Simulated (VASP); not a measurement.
# C₂H₃F₃: training a force field on the fly

C₂H₃F₃, molecule in box, 8 atoms in the cell. PBE, machine-learned force field trained on the fly; PAW potentials C, F, H (PBE set).

## Input

INCAR.step1:
```
ALGO = Fast
ANDERSEN_PROB = 0.1
EDIFF = 1E-5
ENCUT = 400
IBRION = 0
ISIF = 2
ISMEAR = 0
ISYM = 0
LCHARG = False
LREAL = False
LWAVE = False
MDALGO = 1
ML_CTIFOR = 1E-6
ML_ICRITERIA = 0
ML_LMLFF = True
ML_MODE = train
ML_NMDINT = 1
ML_WTSIF = 1E-10
NELM = 100
NELMIN = 4
NSW = 160
POTIM = 0.7
PREC = Normal
RANDOM_SEED = 145349 0 0
SIGMA = 0.05
TEBEG = 300
```

INCAR.step2:
```
ALGO = Fast
EDIFF = 1E-5
ENCUT = 400
IBRION = 0
ISIF = 2
ISMEAR = 0
ISYM = 0
LANGEVIN_GAMMA = 10 10 10
LCHARG = False
LREAL = False
LWAVE = False
MDALGO = 3
ML_CTIFOR = 0.02
ML_LMLFF = True
ML_MODE = train
ML_NMDINT = 2
ML_WTSIF = 1E-10
NELM = 100
NELMIN = 4
NSW = 2000
POTIM = 0.7
PREC = Normal
RANDOM_SEED = 541722 0 0
SIGMA = 0.05
TEBEG = 180
TEEND = 375
```

INCAR.step3:
```
ALGO = Fast
EDIFF = 1E-5
ENCUT = 400
ISMEAR = 0
ISYM = 0
LCHARG = False
LREAL = False
LWAVE = False
ML_LMLFF = True
ML_MODE = refit
NELM = 100
NELMIN = 4
PREC = Normal
SIGMA = 0.05
```

INCAR.step4:
```
ENCUT = 400
IBRION = -1
ISMEAR = 0
ISYM = 0
LCHARG = False
LWAVE = False
ML_LMLFF = True
ML_MODE = run
NSW = 0
NWRITE = 2
PREC = Normal
SIGMA = 0.05
```

INCAR.step5:
```
ALGO = Fast
EDIFF = 1E-5
ENCUT = 400
ISMEAR = 0
ISYM = 0
LCHARG = False
LREAL = False
LWAVE = False
NELM = 100
NELMIN = 4
PREC = Normal
SIGMA = 0.05
```

INCAR.step6:
```
EDIFFG = -2E-4
ENCUT = 400
IBRION = 2
ISIF = 2
ISMEAR = 0
ISYM = 0
LCHARG = False
LWAVE = False
ML_LMLFF = True
ML_MODE = run
NSW = 300
NWRITE = 0
PREC = Normal
SIGMA = 0.05
```

KPOINTS:
```
k-points
0
Gamma
  1 1 1
```

POSCAR.step1:
```
H3C2F3
1.0
    9.5000000000      0.0000000000      0.0000000000
    0.0000000000      9.0000000000      0.0000000000
    0.0000000000      0.0000000000      9.5000000000
C F H
2 3 3
Direct
    0.4257368400      0.4728500000      0.5597789500
    0.5492105300      0.5007833300      0.4655473700
    0.6687052700      0.4461277700      0.5200315800
    0.5321157900      0.4376611100      0.3388105300
    0.5699052700      0.6463833300      0.4438421000
    0.4440315800      0.5258833300      0.6611894700
    0.4128315800      0.3536166700      0.5744842000
    0.3312947300      0.5189166700      0.5116210500
```

Commands (each step's output is kept before the next begins):
```
cat potpaw_PBE.64/C/POTCAR potpaw_PBE.64/F/POTCAR potpaw_PBE.64/H/POTCAR > POTCAR
cp INCAR.step1 INCAR
cp POSCAR.step1 POSCAR
mpirun -np 4 vasp_gam > vasp.out
cp ML_ABN ../ML_AB
cp CONTCAR POSCAR
cp ../ML_AB ML_AB
cp INCAR.step2 INCAR
mpirun -np 4 vasp_gam > vasp.out
cp ML_ABN ../ML_AB
cp CONTCAR POSCAR
cp ../ML_AB ML_AB
cp INCAR.step3 INCAR
mpirun -np 4 vasp_gam > vasp.out
cp ML_FFN ../ML_FF
cp ../ML_FF ML_FF
rm ML_AB
cp INCAR.step4 INCAR
mpirun -np 4 vasp_gam > vasp.out
cp INCAR.step5 INCAR
mpirun -np 4 vasp_gam > vasp.out
cp INCAR.step6 INCAR
mpirun -np 4 vasp_gam > vasp.out
cp CONTCAR ../POSCAR.min
cp CONTCAR POSCAR
cp INCAR.step5 INCAR
mpirun -np 4 vasp_gam > vasp.out
cp INCAR.step4 INCAR
mpirun -np 4 vasp_gam > vasp.out
```

## Result

- Force error of the fit (eV/Å): 0.065
- Energy error of the fit (eV/atom): 0.0016

The training runs are MD at 180 to 375 K, 1.5 ps in all.

Between the relaxed minimum and a frame of the training run, the force field gives 0.374 eV and DFT 0.348 eV.

ML_LOGFILE.step1:
```
# STATUS This line describes the overall status of each step.
# STATUS
# STATUS nstep ..... MD time step or input structure counter
# STATUS state ..... One-word description of step action
# STATUS             - "accurate"  (1) : Errors are low, force field is used
# STATUS             - "threshold" (2) : Errors exceeded threshold, structure is sampled from ab initio
# STATUS             - "learning"  (3) : Stored configurations are used for training force field
# STATUS             - "critical"  (4) : Errors are high, ab initio sampling and learning is enforced
# STATUS             - "predict"   (5) : Force field is used in prediction mode only, no error checking
# STATUS             - "predfast"  (6) : Prediction mode only, no error checking, no error estimates
# STATUS             - "interval"  (7) : Errors exceeded threshold, but too close to last sampling (ML_NMDINT)
# STATUS is ........ Integer representation of above one-word description (integer in parenthesis)
# STATUS doabin .... Perform ab initio calculation (T/F)
# STATUS iff ....... Force field available (T/F, False after startup hints to possible convergence problems)
[... 34 lines left out ...]
BEEF                  157   5.14013284E-06   7.14523016E-03   3.42290077E-03   1.00000000E-06   5.87923359E-02   3.50900292E-02
BEEF                  158   4.96299055E-06   6.94960082E-03   3.32099637E-03   1.00000000E-06   5.84147417E-02   3.48572713E-02
BEEF                  159   4.76258962E-06   6.65797928E-03   3.14902959E-03   1.00000000E-06   5.78143542E-02   3.44117264E-02
BEEF                  160   4.58093540E-06   6.34249201E-03   2.95627543E-03   1.00000000E-06   5.79467457E-02   3.41495539E-02
ERR                   157   1.10891812E-04   1.45548443E-02   5.28562005E+00
ERR                   158   1.12662056E-04   1.45201910E-02   5.30620873E+00
ERR                   159   1.10576964E-04   1.46065386E-02   5.29375907E+00
ERR                   160   1.12471804E-04   1.45801550E-02   5.30984596E+00
```

ML_LOGFILE.step2:
```
# STATUS This line describes the overall status of each step.
# STATUS
# STATUS nstep ..... MD time step or input structure counter
# STATUS state ..... One-word description of step action
# STATUS             - "accurate"  (1) : Errors are low, force field is used
# STATUS             - "threshold" (2) : Errors exceeded threshold, structure is sampled from ab initio
# STATUS             - "learning"  (3) : Stored configurations are used for training force field
# STATUS             - "critical"  (4) : Errors are high, ab initio sampling and learning is enforced
# STATUS             - "predict"   (5) : Force field is used in prediction mode only, no error checking
# STATUS             - "predfast"  (6) : Prediction mode only, no error checking, no error estimates
# STATUS             - "interval"  (7) : Errors exceeded threshold, but too close to last sampling (ML_NMDINT)
# STATUS is ........ Integer representation of above one-word description (integer in parenthesis)
# STATUS doabin .... Perform ab initio calculation (T/F)
# STATUS iff ....... Force field available (T/F, False after startup hints to possible convergence problems)
[... 34 lines left out ...]
BEEF                 1997   1.51036852E-05   1.23322926E-02   5.56661337E-03   2.00000000E-02   4.87660045E-02   2.86750339E-02
BEEF                 1998   1.45048423E-05   1.29269834E-02   5.37274443E-03   2.00000000E-02   4.90403503E-02   2.74894742E-02
BEEF                 1999   1.45093727E-05   1.39909000E-02   5.45605145E-03   2.00000000E-02   5.04849852E-02   2.75096356E-02
BEEF                 2000   1.51155897E-05   1.55043613E-02   5.84164807E-03   2.00000000E-02   5.29323628E-02   2.87245143E-02
ERR                   534   1.10234714E-04   1.45962528E-02   5.20045742E+00
ERR                   856   1.11326914E-04   1.48052542E-02   5.23611592E+00
ERR                  1057   1.01272395E-04   1.38509521E-02   5.25271056E+00
ERR                  1980   8.93225838E-05   1.26878763E-02   5.26192480E+00
```

ML_LOGFILE.step3:
```
# STATUS This line describes the overall status of each step.
# STATUS
# STATUS nstep ..... MD time step or input structure counter
# STATUS state ..... One-word description of step action
# STATUS             - "accurate"  (1) : Errors are low, force field is used
# STATUS             - "threshold" (2) : Errors exceeded threshold, structure is sampled from ab initio
# STATUS             - "learning"  (3) : Stored configurations are used for training force field
# STATUS             - "critical"  (4) : Errors are high, ab initio sampling and learning is enforced
# STATUS             - "predict"   (5) : Force field is used in prediction mode only, no error checking
# STATUS             - "predfast"  (6) : Prediction mode only, no error checking, no error estimates
# STATUS             - "interval"  (7) : Errors exceeded threshold, but too close to last sampling (ML_NMDINT)
# STATUS is ........ Integer representation of above one-word description (integer in parenthesis)
# STATUS doabin .... Perform ab initio calculation (T/F)
# STATUS iff ....... Force field available (T/F, False after startup hints to possible convergence problems)
[... 20 lines left out ...]
# BEEF bee_ave_stress ... Bayesian error estimate of stresses (average) (kB)
# BEEF              nstep       bee_energy    bee_max_force    bee_ave_force        threshold   bee_max_stress   bee_ave_stress
# BEEF                  2                3                4                5                6                7                8
# SPRSC This line shows the results of sparsification regarding the number
# SPRSC of reference structures and local reference configurations.
# SPRSC
STATUS                  0  learning  3      T      F         0         0
STATUS                  1  accurate  1      F      T         1         1
SPRSC                   0       180       180 C        103       103 F        101       101 H        109       109
ERR                     0   1.55318640E-03   6.45781182E-02   6.18383803E-01
```

Limits: the nuclei move classically; the refit leaves out ML_WTSIF, which the training sets, so it also fits the stress of the vacuum and its force errors grow; set it there too.

VASP 6.6.1 took 260 s on 4 cores (AMD EPYC 9R45 (Zen 5)), a shared host.
